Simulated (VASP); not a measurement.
# Li3SiN2 (P4_2/mnm) in VASP: single point with r2SCAN

Aim: the single point of Li3SiN2 with r2SCAN.

All numbers are computed with VASP 6.6.1; they aren't measurements. Logs are shortened: lines on timing, memory, paths and dates and some standing lists are left out, and cuts for length are marked.

## Step 1: The structure

Symmetry: P4_2/mnm, No. 136, tetragonal system. The conventional cell has a = 4.814 Å, b = 4.814 Å, c = 5.453 Å, α = 90.00°, β = 90.00°, γ = 90.00°. Si (site symmetry mmm) has 2 N at 1.39 Å as nearest neighbours. Around N (site symmetry m2m) lie 1 Si at 1.39 Å. Around Li (site symmetry -4) lie 4 N at 2.20 Å. Li (site symmetry mmm) is surrounded by 2 N at 2.02 Å.

The cell was built by a generator and needn't be a form met in nature.

## Step 2: Single point, r2SCAN

Input file POSCAR:

```
Li3SiN2
1.0
    4.8143340000      0.0000000000      0.0000000000
    0.0000000000      4.8143340000      0.0000000000
    0.0000000000      0.0000000000      5.4526860000
Si N Li
2 4 6
Direct
    0.0000000000      0.0000000000      0.0000000000
    0.5000000000      0.5000000000      0.5000000000
    0.2962000000      0.2962000000      0.5000000000
    0.2038000000      0.7962000000      0.0000000000
    0.7038000000      0.7038000000      0.5000000000
    0.7962000000      0.2038000000      0.0000000000
    0.0000000000      0.5000000000      0.2500000000
    0.0000000000      0.5000000000      0.7500000000
    0.5000000000      0.0000000000      0.2500000000
    0.5000000000      0.0000000000      0.7500000000
    0.0000000000      0.0000000000      0.5000000000
    0.5000000000      0.5000000000      0.0000000000
```

Input file INCAR.step1:

```
SYSTEM = Li3SiN2
  PREC = Accurate
  ENCUT = 520
  ISMEAR = -1
  SIGMA = 0.1
  LREAL = .False.
  LASPH = .True.
  NELM = 80
  NBANDS = 35
  GGA = PE
  ALGO = Normal
  EDIFF = 1E-4
  LWAVE = .True.
  LCHARG = .False.
```

Input file INCAR.step2:

```
SYSTEM = Li3SiN2
  PREC = Accurate
  ENCUT = 520
  EDIFF = 1E-7
  ISMEAR = -1
  SIGMA = 0.1
  LREAL = .False.
  LASPH = .True.
  NELM = 80
  ALGO = Normal
  ISIF = 2
  LWAVE = .False.
  LCHARG = .False.
  METAGGA = R2SCAN
  LMIXTAU = .True.
  NBANDS = 35
  ISTART = 1
```

Input file KPOINTS:

```
regular mesh
0
Gamma
  7 7 6
  0 0 0
```

Potentials or basis: VASP PAW PBE potentials, release 64 (Si, N, Li_sv).

Command:

```
$ cat potpaw_PBE.64/Si/POTCAR potpaw_PBE.64/N/POTCAR potpaw_PBE.64/Li_sv/POTCAR > POTCAR
$ cp INCAR.step1 INCAR
$ mpirun -np 1 vasp_std > vasp.out
$ cp INCAR.step2 INCAR
$ mpirun -np 1 vasp_std > vasp.out
```

OUTCAR:

```text
SYSTEM = Li3SiN2
   PREC = Accurate
   ENCUT = 520
   EDIFF = 1E-7
   ISMEAR = -1
   LREAL = .False.
   LASPH = .True.
   NELM = 80
   ISIF = 2
   METAGGA = R2SCAN
   ISTART = 1

 ion  position               nearest neighbor table
   1  0.000  0.000  0.000-   4 1.39   6 1.39  11 2.73  11 2.73   9 2.77  10 2.77   7 2.77   8 2.77
                             7 2.77   8 2.77   9 2.77  10 2.77
   2  0.500  0.500  0.500-   3 1.39   5 1.39  12 2.73  12 2.73   9 2.77  10 2.77   7 2.77   8 2.77
                             9 2.77  10 2.77   7 2.77   8 2.77
   3  0.296  0.296  0.500-   2 1.39  11 2.02
   4  0.204  0.796  0.000-   1 1.39  12 2.02
   5  0.704  0.704  0.500-   2 1.39  11 2.02
   6  0.796  0.204  0.000-   1 1.39  12 2.02
   7  0.000  0.500  0.250-   1 2.77   2 2.77   1 2.77   2 2.77
   8  0.000  0.500  0.750-   1 2.77   2 2.77   1 2.77   2 2.77
   9  0.500  0.000  0.250-   1 2.77   2 2.77   2 2.77   1 2.77
  10  0.500  0.000  0.750-   1 2.77   2 2.77   2 2.77   1 2.77
  11  0.000  0.000  0.500-   3 2.02   5 2.02   1 2.73   1 2.73
  12  0.500  0.500  0.000-   4 2.02   6 2.02   2 2.73   2 2.73

  LATTYP: Found a simple tetragonal cell.
 ALAT       =     4.8143340000
 C/A-ratio  =     1.1325940410

  Lattice vectors:

 A1 = (   4.8143340000,   0.0000000000,   0.0000000000)
 A2 = (   0.0000000000,   4.8143340000,   0.0000000000)
 A3 = (   0.0000000000,   0.0000000000,   5.4526860000)

Analysis of symmetry for initial positions (statically):
=====================================================================
 Subroutine PRICEL returns:
 Original cell was already a primitive cell.

 Routine SETGRP: Setting up the symmetry group for a
 simple tetragonal supercell.

 Subroutine GETGRP returns: Found 16 space group operations
 (whereof  8 operations were pure point group operations)
 out of a pool of 16 trial point group operations.

The static configuration has the point symmetry D_2h.
 The point group associated with its full space group is D_4h.

Analysis of symmetry for dynamics (positions and initial velocities):
=====================================================================
 Subroutine PRICEL returns:
 Original cell was already a primitive cell.

 Routine SETGRP: Setting up the symmetry group for a
 simple tetragonal supercell.

 Subroutine GETGRP returns: Found 16 space group operations
 (whereof  8 operations were pure point group operations)
 out of a pool of 16 trial point group operations.

The dynamic configuration has the point symmetry D_2h.
 The point group associated with its full space group is D_4h.

 Subroutine INISYM returns: Found 16 space group operations
 (whereof  8 operations are pure point group operations),
 and found     1 'primitive' translations

----------------------------------------------------------------------------------------

                                     Primitive cell

  volume of cell :     126.3813

  direct lattice vectors                    reciprocal lattice vectors
     4.814334000  0.000000000  0.000000000     0.207713050  0.000000000  0.000000000
     0.000000000  4.814334000  0.000000000     0.000000000  0.207713050  0.000000000
     0.000000000  0.000000000  5.452686000     0.000000000  0.000000000  0.183395853

  length of vectors
     4.814334000  4.814334000  5.452686000     0.207713050  0.207713050  0.183395853

  position of ions in fractional coordinates (direct lattice)
     0.000000000  0.000000000  0.000000000
     0.500000000  0.500000000  0.500000000
     0.296200000  0.296200000  0.500000000
     0.203800000  0.796200000  0.000000000
     0.703800000  0.703800000  0.500000000
     0.796200000  0.203800000  0.000000000
     0.000000000  0.500000000  0.250000000
     0.000000000  0.500000000  0.750000000
     0.500000000  0.000000000  0.250000000
     0.500000000  0.000000000  0.750000000
     0.000000000  0.000000000  0.500000000
     0.500000000  0.500000000  0.000000000

  ion indices of the primitive-cell ions
   primitive index   ion index
                 1           1
                 2           2
                 3           3
                 4           4
                 5           5
                 6           6
                 7           7
                 8           8
                 9           9
                10          10
                11          11
                12          12

----------------------------------------------------------------------------------------

 KPOINTS: regular mesh

Automatic generation of k-mesh.
 Grid dimensions read from file:
 generate k-points for:    7    7    6

 Generating k-lattice:

  Cartesian coordinates                     Fractional coordinates (reciprocal lattice)
     0.029673293  0.000000000  0.000000000     0.142857143  0.000000000  0.000000000
     0.000000000  0.029673293  0.000000000     0.000000000  0.142857143  0.000000000
     0.000000000  0.000000000  0.030565975     0.000000000  0.000000000  0.166666667

  Length of vectors
     0.029673293  0.029673293  0.030565975

  Shift w.r.t. Gamma in fractional coordinates (k-lattice)
     0.000000000  0.000000000  0.000000000

 Subroutine IBZKPT returns following result:
 ===========================================

 Found     40 irreducible k-points:

 Following reciprocal coordinates:
            Coordinates               Weight
  0.000000  0.000000  0.000000      1.000000
  0.142857  0.000000  0.000000      4.000000
  0.285714  0.000000  0.000000      4.000000
  0.428571  0.000000  0.000000      4.000000
  0.142857  0.142857  0.000000      4.000000
  0.285714  0.142857  0.000000      8.000000
[... 16 lines left out ...]
  0.285714  0.000000  0.333333      8.000000
  0.428571  0.000000  0.333333      8.000000
 [... further k-points ...]
   k-points           NKPTS =     40   k-points in BZ     NKDIM =     40   number of bands    NBANDS=     35
   number of dos      NEDOS =    301   number of ions     NIONS =     12
   total plane-waves  NPLWV =  54432
   dimension x,y,z NGX =    36 NGY =   36 NGZ =   42
   dimension x,y,z NGXF=    72 NGYF=   72 NGZF=   84
   ions per type =               2   4   6
   NGX,Y,Z   is equivalent  to a cutoff of  12.43, 12.43, 12.81 a.u.
   NGXF,Y,Z  is equivalent  to a cutoff of  24.86, 24.86, 25.61 a.u.
 SYSTEM =  Li3SiN2
   PREC   = accura    normal or accurate (medium, high low for compatibility)
   ISTART =      1    job   : 0-new  1-cont  2-samecut
   ICHARG =      0    charge: 1-file 2-atom 10-const
   ISPIN  =      1    spin polarized calculation?
   LNONCOLLINEAR =      F non collinear calculations
   LSORBIT =      F    spin-orbit coupling
   LASPH  =      T    aspherical Exc in radial PAW
   ENCUT  =  520.0 eV  38.22 Ry    6.18 a.u.   8.95  8.95 10.14*2*pi/ulx,y,z
   NELM   =     80;   NELMIN=  2; NELMDL=  0     # of ELM steps
   EDIFF  = 0.1E-06   stopping-criterion for ELM
   LREAL  =      F    real-space projection
   EDIFFG = 0.1E-05   stopping-criterion for IOM
   NSW    =      0    number of steps for IOM
   IBRION =     -1    ionic relax: 0-MD 1-quasi-New 2-CG
   NFREE  =      0    steps in history (QN), initial steepest desc. (CG)
   ISIF   =      2    stress and relaxation
   ISYM   =      2    0-nonsym 1-usesym 2-fastsym
   POTIM  = 0.5000    time-step for ionic-motion
   TEBEG  =    0.0;   TEEND  =   0.0 temperature during run
   PSTRESS=    0.0 pullay stress
   NELECT =      46.0000    total number of electrons
   NUPDOWN=      -1.0000    fix difference up-down
   EMIN   =  10.00;   EMAX   =-10.00  energy-range for DOS
   EFERMI =   0.00;   METHOD = LEGACY
   ISMEAR =    -1;   SIGMA  =   0.10  broadening in eV -4-tet -1-fermi 0-gaus
   EFERMI_NEDOS =   21; number of points for ismear=-14 and -15
   IALGO  =     38    algorithm
   IMIX   =      4    mixing-type and parameters
     AMIX     =   0.40;   BMIX     =  1.00
     AMIX_MAG =   1.60;   BMIX_MAG =  1.00
  volume/ion in A,a.u.               =      10.53        71.07
  Fermi-wavevector in a.u.,A,eV,Ry     =   1.168871  2.208845 18.589078  1.366259
  Thomas-Fermi vector in A             =   2.305351
   LORBIT       =      0    0 simple, 1 ext, 2 COOP (PROOUT), +10 PAW based schemes
   METAGGA = R2SCAN    functional components
   LHFCALC =     F    Hartree Fock is set to
   AEXX    =    0.0000 exact exchange contribution
   IVDW    =     0    specifies the selected vdW correction
   LEPSILON=     F    determine dielectric tensor
   LRPA    =     F    only Hartree local field effects (RPA)
 non-spin polarized calculation
  energy-cutoff  :      520.00
  volume of cell :      126.38
 maximum number of plane-waves:      3434
 NGX is ok and might be reduce to    36
   NGX = 17   NGY = 17   NGZ = 21

 number of electron      45.9999968 magnetization

 Free energy of the ion-electron system (eV)
  ---------------------------------------------------
  ext. energy  EPLUGINS =         0.00000000
  ---------------------------------------------------
  free energy    TOTEN  =       -66.99312735 eV

  energy without entropy =      -66.84006106  energy(sigma->0) =      -66.91659420

 E-fermi :   5.6756     XC(G=0): -10.0775

 val. band max:        5.6739345842   @ k =   0.1429   0.0000   0.0000
 cond. band min:       5.6856130935   @ k =   0.4286   0.0000   0.0000
 fundamental gap:      0.0116785093
 Fermi energy:         5.6756261819

 k-point     1 :       0.0000    0.0000    0.0000
  band No.  band energies     occupation
      1     -42.8436      2.00000
      2     -42.8330      2.00000
      3     -42.7668      2.00000
      4     -42.7617      2.00000
      5     -42.7492      2.00000
      6     -42.7450      2.00000
[... 27 lines left out ...]
     34      14.2142      0.00000
     35      14.7987      0.00000
[... 843 lines left out ...]
      5     -42.7522      2.00000
      6     -42.7517      2.00000
[... 27 lines left out ...]
     34      12.8989      0.00000
     35      13.6712      0.00000

 [... further k-points ...]

------------------------ aborting loop because EDIFF is reached ----------------------------------------

  FORCE on cell =-STRESS in cart. coord.  units (eV):
  Direction    XX          YY          ZZ          XY          YZ          ZX
  --------------------------------------------------------------------------------------
  -------------------------------------------------------------------------------------
  Total       48.6950670     48.6950670      4.1095243     -0.0000000      0.0000000      0.0000000
  in kB      617.3232413    617.3232413     52.0977793     -0.0000000      0.0000000      0.0000000
  external PRESSURE =     428.9147540 kB  Pullay stress =       0.0000000 kB

 VOLUME and BASIS-vectors are now :
 -----------------------------------------------------------------------------
  energy-cutoff  :      520.00
  volume of cell :      126.38
      direct lattice vectors                 reciprocal lattice vectors
     4.814334000  0.000000000  0.000000000     0.207713050  0.000000000  0.000000000
     0.000000000  4.814334000  0.000000000     0.000000000  0.207713050  0.000000000
     0.000000000  0.000000000  5.452686000     0.000000000  0.000000000  0.183395853

 POSITION                                       TOTAL-FORCE (eV/Angst)
 -----------------------------------------------------------------------------------
      0.00000      0.00000      0.00000        -0.000000      0.000000     -0.000000
      2.40717      2.40717      2.72634        -0.000000      0.000000     -0.000000
      1.42601      1.42601      2.72634       -12.406109    -12.406109      0.000000
      0.98116      3.83317      0.00000        12.406109    -12.406109      0.000000
      3.38833      3.38833      2.72634        12.406109     12.406109     -0.000000
      3.83317      0.98116      0.00000       -12.406109     12.406109     -0.000000
      0.00000      2.40717      1.36317        -0.000000      0.000000      0.000000
      0.00000      2.40717      4.08951         0.000000      0.000000     -0.000000
      2.40717      0.00000      1.36317         0.000000      0.000000      0.000000
      2.40717      0.00000      4.08951        -0.000000      0.000000     -0.000000
      0.00000      0.00000      2.72634        -0.000000      0.000000     -0.000000
      2.40717      2.40717      0.00000        -0.000000      0.000000     -0.000000
 -----------------------------------------------------------------------------------
    total drift:                                0.000000      0.000000      0.000000

  FREE ENERGIE OF THE ION-ELECTRON SYSTEM (eV)
  ---------------------------------------------------
  free  energy   TOTEN  =       -66.9931273481 eV

  energy  without entropy=      -66.8400610570  energy(sigma->0) =      -66.91659420
```

Run time: 14 min. Hardware: 1 thread of Intel Xeon Platinum 8175M at 2.50GHz (Skylake/Cascade Lake), shared host; peak memory 0.31 GiB.

Results:

| Item | Value |
| --- | --- |
| Free energy | -66.9931 eV |
| Largest force | 17.545 eV/Å |
| Band gap on the k mesh | none (metal or under the smearing width) |

Forces on the atoms (eV/Å):
```
Si    0.000   0.000   0.000
Si    0.000   0.000   0.000
N   -12.406 -12.406   0.000
N    12.406 -12.406   0.000
N    12.406  12.406   0.000
N   -12.406  12.406   0.000
Li    0.000   0.000   0.000
Li    0.000   0.000   0.000
Li    0.000   0.000   0.000
Li    0.000   0.000   0.000
Li    0.000   0.000   0.000
Li    0.000   0.000   0.000
```

Caveat: the cutoff is under 1.25 times the usual one of these potentials, so pressure, stress and relaxed cells hold a basis-set (Pulay) error; the pressure on the cell as given is tens of GPa; the PAW data sets were made with another functional, which shifts forces and pressure a little.
